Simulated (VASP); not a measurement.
Computed with PBE GGA with D4 dispersion, VASP's PBE PAW potentials (set 64) (plane waves; VASP).

VASP ran on this input.

**POSCAR**
```
IrO2
1.0
  4.5113674918   0.0000000000   0.0000000000
  0.0000000000   4.5113674918   0.0000000000
  0.0000000000   0.0000000000   3.1796436910
Ir O
2 4
Cart
  4.5113674918   4.5113674918   3.1796436910
  2.2556837459   2.2556837459   1.5898218455
  1.3916358127   1.3916358127   3.1796436910
  3.6473195586   0.8640479332   1.5898218455
  0.8640479332   3.6473195586   1.5898218455
  3.1197316791   3.1197316791   0.0000000000
```

File KPOINTS:
```
Automatic mesh
0
Gamma
7 7 10
0 0 0
```

### INCAR
```
# general
SYSTEM  = IrO2
PREC    = Accurate
ENCUT   = 520
LREAL   = .FALSE.
LASPH   = .TRUE.

# electronic loop
EDIFF   = 1E-7
NELM    = 100
ALGO    = Normal
LMAXMIX = 6

# smearing
ISMEAR  = 1
SIGMA   = 0.1

# functional
GGA     = PE
IVDW    = 13

# ions
IBRION  = 2
NSW     = 30
ISIF    = 4
EDIFFG  = -0.01

# output
LWAVE   = .FALSE.
LCHARG  = .FALSE.
```

POTCAR, in this order: Ir O (PBE.64 set). Program: vasp_std.

The run wrote:

OUTCAR:
```
 ion  position               nearest neighbor table
   1  0.000  0.000  0.000-   3 1.97   6 1.97   5 2.01   4 2.01   4 2.01   5 2.01
   2  0.500  0.500  0.500-   4 1.97   5 1.97   3 2.01   6 2.01   3 2.01   6 2.01
   3  0.308  0.308  0.000-   1 1.97   2 2.01   2 2.01
   4  0.808  0.192  0.500-   2 1.97   1 2.01   1 2.01
   5  0.192  0.808  0.500-   2 1.97   1 2.01   1 2.01
   6  0.692  0.692  0.000-   1 1.97   2 2.01   2 2.01
  LATTYP: Found a simple tetragonal cell.
 ALAT       =     4.5113674918
 C/A-ratio  =     0.7048070672
 Subroutine PRICEL returns:
 Original cell was already a primitive cell.
 Subroutine GETGRP returns: Found 16 space group operations
The static configuration has the point symmetry D_2h.
 The point group associated with its full space group is D_4h.
The dynamic configuration has the point symmetry D_2h.
 Subroutine INISYM returns: Found 16 space group operations
 Subroutine IBZKPT returns following result:
 Found     60 irreducible k-points:

 Following reciprocal coordinates:
            Coordinates               Weight
  0.000000  0.000000  0.000000      1.000000
  0.142857  0.000000  0.000000      4.000000
  0.285714  0.000000  0.000000      4.000000
  0.428571  0.000000  0.000000      4.000000
  0.142857  0.142857  0.000000      4.000000
  0.285714  0.142857  0.000000      8.000000
  0.428571  0.142857  0.000000      8.000000
  0.285714  0.285714  0.000000      4.000000
  0.428571  0.285714  0.000000      8.000000
  0.428571  0.428571  0.000000      4.000000
  0.000000  0.000000  0.100000      2.000000
  0.142857  0.000000  0.100000      8.000000
  0.285714  0.000000  0.100000      8.000000
  0.428571  0.000000  0.100000      8.000000
  0.142857  0.142857  0.100000      8.000000
  0.285714  0.142857  0.100000     16.000000
  0.428571  0.142857  0.100000     16.000000
  0.285714  0.285714  0.100000      8.000000
...
```

File OSZICAR:
```
       N       E                     dE             d eps       ncg     rms          rms(c)
DAV:   1     0.477574329108E+03    0.47757E+03   -0.21607E+04  3000   0.167E+03
DAV:   2     0.119033331976E+02   -0.46567E+03   -0.45583E+03  3071   0.478E+02
DAV:   3    -0.476622778466E+02   -0.59566E+02   -0.58240E+02  4497   0.164E+02
DAV:   4    -0.501579688843E+02   -0.24957E+01   -0.24430E+01  3633   0.320E+01
DAV:   5    -0.502250395940E+02   -0.67071E-01   -0.67027E-01  4059   0.572E+00    0.490E+01
DAV:   6    -0.430749335076E+02    0.71501E+01   -0.52672E+01  4523   0.638E+01    0.227E+01
DAV:   7    -0.423610079832E+02    0.71393E+00   -0.65729E+00  4582   0.304E+01    0.148E+01
DAV:   8    -0.422535120834E+02    0.10750E+00   -0.64210E-01  4727   0.876E+00    0.930E-01
DAV:   9    -0.422501749842E+02    0.33371E-02   -0.31035E-02  3675   0.135E+00    0.459E-01
DAV:  10    -0.422483500372E+02    0.18249E-02   -0.68443E-03  4078   0.100E+00    0.141E-01
DAV:  11    -0.422482804343E+02    0.69603E-04   -0.12976E-03  3622   0.257E-01    0.566E-02
DAV:  12    -0.422482802700E+02    0.16431E-06   -0.10030E-04  4684   0.130E-01    0.290E-02
DAV:  13    -0.422482816662E+02   -0.13963E-05   -0.14018E-05  3664   0.294E-02    0.332E-03
DAV:  14    -0.422482816983E+02   -0.32096E-07   -0.49979E-07  3662   0.550E-03
   1 F= -.44102734E+02 E0= -.44102854E+02  d E =-.441027E+02
       N       E                     dE             d eps       ncg     rms          rms(c)
DAV:   1    -0.422482604869E+02    0.21179E-04   -0.41271E-02  3052   0.157E+00    0.103E-01
DAV:   2    -0.422483388113E+02   -0.78324E-04   -0.13634E-03  4040   0.325E-01    0.710E-02
DAV:   3    -0.422483134220E+02    0.25389E-04   -0.27564E-05  3998   0.507E-02    0.353E-02
DAV:   4    -0.422483082250E+02    0.51970E-05   -0.22873E-05  3989   0.404E-02    0.415E-03
DAV:   5    -0.422483083969E+02   -0.17188E-06   -0.42418E-06  3316   0.163E-02    0.226E-03
DAV:   6    -0.422483083511E+02    0.45726E-07   -0.12121E-07  1994   0.327E-03
   2 F= -.44102717E+02 E0= -.44102869E+02  d E =0.169455E-04
       N       E                     dE             d eps       ncg     rms          rms(c)
DAV:   1    -0.422483254885E+02   -0.17092E-04   -0.12353E-02  3042   0.857E-01    0.562E-02
DAV:   2    -0.422483482634E+02   -0.22775E-04   -0.40649E-04  4020   0.178E-01    0.389E-02
DAV:   3    -0.422483405468E+02    0.77166E-05   -0.82298E-06  4009   0.277E-02    0.193E-02
DAV:   4    -0.422483389315E+02    0.16152E-05   -0.68247E-06  3953   0.220E-02    0.220E-03
DAV:   5    -0.422483390163E+02   -0.84805E-07   -0.12568E-06  3157   0.884E-03    0.122E-03
DAV:   6    -0.422483390048E+02    0.11542E-07   -0.36103E-08  1781   0.178E-03
   3 F= -.44102772E+02 E0= -.44102906E+02  d E =-.378898E-04
```

### OUTCAR
```
------------------------ aborting loop because EDIFF is reached ----------------------------------------
  Edisp (eV):   -1.85443
  FORCE on cell =-STRESS in cart. coord.  units (eV):
  Direction    XX          YY          ZZ          XY          YZ          ZX
  --------------------------------------------------------------------------------------
  Total       0.01524     0.01524     0.03244    -0.00000     0.00000     0.00000
  in kB       0.37725     0.37725     0.80311    -0.00000     0.00000     0.00000
  external pressure =        0.52 kB  Pullay stress =        0.00 kB
  volume of cell :       64.71
      direct lattice vectors                 reciprocal lattice vectors
     4.511880955  0.000000000  0.000000000     0.221637053  0.000000000  0.000000000
    -0.000000000  4.511880955  0.000000000    -0.000000000  0.221637053  0.000000000
     0.000000000  0.000000000  3.178920029     0.000000000  0.000000000  0.314572242
  FREE ENERGIE OF THE ION-ELECTRON SYSTEM (eV)
  ---------------------------------------------------
  free  energy   TOTEN  =       -44.1027718806 eV

  energy  without entropy=      -44.1031751554  energy(sigma->0) =      -44.10290631

 reached required accuracy - stopping structural energy minimisation
```
(Selected blocks of OUTCAR.)

### CONTCAR
```
IrO2
   1.00000000000000
     4.5118809550834253    0.0000000000000000    0.0000000000000000
    -0.0000000000000000    4.5118809550834253    0.0000000000000000
     0.0000000000000000    0.0000000000000000    3.1789200294463118
  Ir              O
     2     4
Direct
     0.0000000000000000    0.0000000000000000    0.0000000000000000
     0.5000000000000000    0.5000000000000000    0.5000000000000000
     0.3085584468529103    0.3085584468529103    0.0000000000000000
     0.8085584468529105    0.1914415531470896    0.5000000000000000
     0.1914415531470896    0.8085584468529105    0.5000000000000000
     0.6914415531470895    0.6914415531470895    0.0000000000000000
```

The compound is IrO2 in the rutile structure. This run relaxes it. Symmetry was kept, so distortions that lower it aren't found.
